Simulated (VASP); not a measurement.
Method: PBE GGA, VASP's PBE PAW potentials (set 64) (plane waves; VASP).

VASP ran on this input.

**INCAR**
```
! general
SYSTEM  = Br
PREC    = Accurate
ENCUT   = 400
LREAL   = .FALSE.
LASPH   = .TRUE.

! electronic loop
EDIFF   = 1E-6
NELM    = 100
ALGO    = Normal
LMAXMIX = 4

! smearing
ISMEAR  = 0
SIGMA   = 0.05

! functional
GGA     = PE

! output
LWAVE   = .TRUE.
LCHARG  = .FALSE.
```

### POSCAR
```
Br
1.0
  8.2380607219  -2.1218291766   0.0000000000
  8.2380607219   2.1218291766   0.0000000000
  0.0000000000   0.0000000000   8.7278495367
Br
4
Cart
  8.2380607219  -1.5188575059   1.0332032803
  8.2380607219  -0.6029716707   5.3971280486
  8.2380607219   1.5188575059   7.6946462564
  8.2380607219   0.6029716707   3.3307214881
```

File KPOINTS:
```
K-points
0
gamma
 4 4 2
0 0 0
```

POTCAR, in this order: Br (PBE.64 set). Program: vasp_std.

Output

### OSZICAR
```
       N       E                     dE             d eps       ncg     rms          rms(c)
DAV:   1     0.204386069020E+03    0.20439E+03   -0.84714E+03   504   0.944E+02
DAV:   2     0.192259572274E+02   -0.18516E+03   -0.18201E+03   816   0.182E+02
DAV:   3    -0.659905280988E+01   -0.25825E+02   -0.25785E+02   678   0.828E+01
DAV:   4    -0.691041575691E+01   -0.31136E+00   -0.31110E+00   554   0.110E+01
DAV:   5    -0.691440349127E+01   -0.39877E-02   -0.39874E-02   660   0.122E+00    0.103E+01
DAV:   6    -0.664354716196E+01    0.27086E+00   -0.20848E-01   538   0.271E+00    0.680E+00
DAV:   7    -0.655046635124E+01    0.93081E-01   -0.45696E-01   544   0.398E+00    0.595E-01
DAV:   8    -0.654272665879E+01    0.77397E-02   -0.50934E-02   530   0.137E+00    0.282E-01
DAV:   9    -0.654301248855E+01   -0.28583E-03   -0.99418E-04   582   0.225E-01    0.999E-02
DAV:  10    -0.654338628673E+01   -0.37380E-03   -0.20848E-04   614   0.891E-02    0.609E-02
DAV:  11    -0.654366292804E+01   -0.27664E-03   -0.68426E-05   534   0.487E-02    0.391E-02
DAV:  12    -0.654404015268E+01   -0.37722E-03   -0.74758E-05   534   0.448E-02    0.424E-02
DAV:  13    -0.654427000352E+01   -0.22985E-03   -0.46518E-05   542   0.304E-02    0.762E-03
DAV:  14    -0.654441490473E+01   -0.14490E-03   -0.39600E-05   552   0.234E-02    0.388E-03
DAV:  15    -0.654441750961E+01   -0.26049E-05   -0.85394E-07   352   0.525E-03    0.143E-03
DAV:  16    -0.654441884638E+01   -0.13368E-05   -0.42218E-07   302   0.325E-03    0.482E-04
DAV:  17    -0.654441904836E+01   -0.20198E-06   -0.90442E-08   304   0.171E-03
   1 F= -.65444190E+01 E0= -.65444190E+01  d E =-.173925E-15
```

### OUTCAR
```
------------------------ aborting loop because EDIFF is reached ----------------------------------------
  FORCE on cell =-STRESS in cart. coord.  units (eV):
  Direction    XX          YY          ZZ          XY          YZ          ZX
  --------------------------------------------------------------------------------------
  Total       -0.0469679     -0.0087044      0.0391562      0.0000000      0.0000000      0.0000000
  in kB       -0.2466259     -0.0457064      0.2056074      0.0000000      0.0000000      0.0000000
  external PRESSURE =      -0.0289083 kB  Pullay stress =       0.0000000 kB
  volume of cell :      305.12
      direct lattice vectors                 reciprocal lattice vectors
     8.238060722 -2.121829177  0.000000000     0.060693896 -0.235645737  0.000000000
     8.238060722  2.121829177  0.000000000     0.060693896  0.235645737  0.000000000
     0.000000000  0.000000000  8.727849537     0.000000000  0.000000000  0.114575761
 POSITION                                       TOTAL-FORCE (eV/Angst)
 -----------------------------------------------------------------------------------
      8.23806     -1.51886      1.03320         0.000000     -0.006899      0.006914
      8.23806     -0.60297      5.39713         0.000000      0.006899      0.006914
      8.23806      1.51886      7.69465         0.000000      0.006899     -0.006914
      8.23806      0.60297      3.33072         0.000000     -0.006899     -0.006914
 -----------------------------------------------------------------------------------
    total drift:                                0.000000      0.000000      0.000000
  FREE ENERGIE OF THE ION-ELECTRON SYSTEM (eV)
  ---------------------------------------------------
  free  energy   TOTEN  =        -6.5444190484 eV

  energy  without entropy=       -6.5444190484  energy(sigma->0) =       -6.54441905
```
(Selected blocks of OUTCAR.)

### OUTCAR
```
 val. band max:       -3.8679656419   @ k =   0.0000   0.0000   0.0000

 cond. band min:      -2.4851071498   @ k =   0.0000   0.0000   0.0000


 Fermi energy:        -3.5912640629

 k-point     1 :       0.0000    0.0000    0.0000
  band No.  band energies     occupation
      1     -19.4632      2.00000
      2     -18.9243      2.00000
      3     -17.3289      2.00000
      4     -16.3430      2.00000
      5      -8.7037      2.00000
      6      -7.4583      2.00000
      7      -6.5796      2.00000
      8      -6.0588      2.00000
      9      -5.8723      2.00000
     10      -5.7139      2.00000
     11      -5.1510      2.00000
     12      -4.8977      2.00000
     13      -4.2931      2.00000
     14      -3.8680      2.00000
     15      -2.4851      0.00000
     16      -1.6069      0.00000
     17       1.4440      0.00000
     18       2.9925      0.00000

 k-point     2 :       0.2500    0.0000    0.0000
  band No.  band energies     occupation
      1     -19.3283      2.00000
      2     -18.9361      2.00000
      3     -17.2145      2.00000
      4     -16.5315      2.00000
      5      -8.7453      2.00000
      6      -7.9982      2.00000
      7      -6.4392      2.00000
      8      -6.3873      2.00000
      9      -6.2090      2.00000
     10      -5.8608      2.00000
     11      -4.7737      2.00000
     12      -4.7327      2.00000
     13      -4.3405      2.00000
     14      -4.0654      2.00000
     15      -2.1569      0.00000
     16      -1.6599      0.00000
     17       2.0758      0.00000
     18       3.7562      0.00000

 k-point     3 :       0.5000    0.0000    0.0000
  band No.  band energies     occupation
      1     -19.0678      2.00000
      2     -19.0678      2.00000
      3     -16.9121      2.00000
      4     -16.9121      2.00000
      5      -8.6905      2.00000
      6      -8.6905      2.00000
      7      -6.2303      2.00000
      8      -6.2303      2.00000
      9      -6.0130      2.00000
...
```

Without a dispersion term in the relaxation, distances and binding between the weakly bound layers, chains or molecules are unreliable, and so is what depends on them.

The structure comes from a Br entry (Cmce) of the Crystallography Open Database whose axis across the layers is far too long for solid bromine. The flat layers of Br₂ molecules stand about 8.24 Å apart, so the energy, stress and bands are those of nearly isolated layers, not of the real crystal. It was relaxed first, which changed the volume by -6 %.
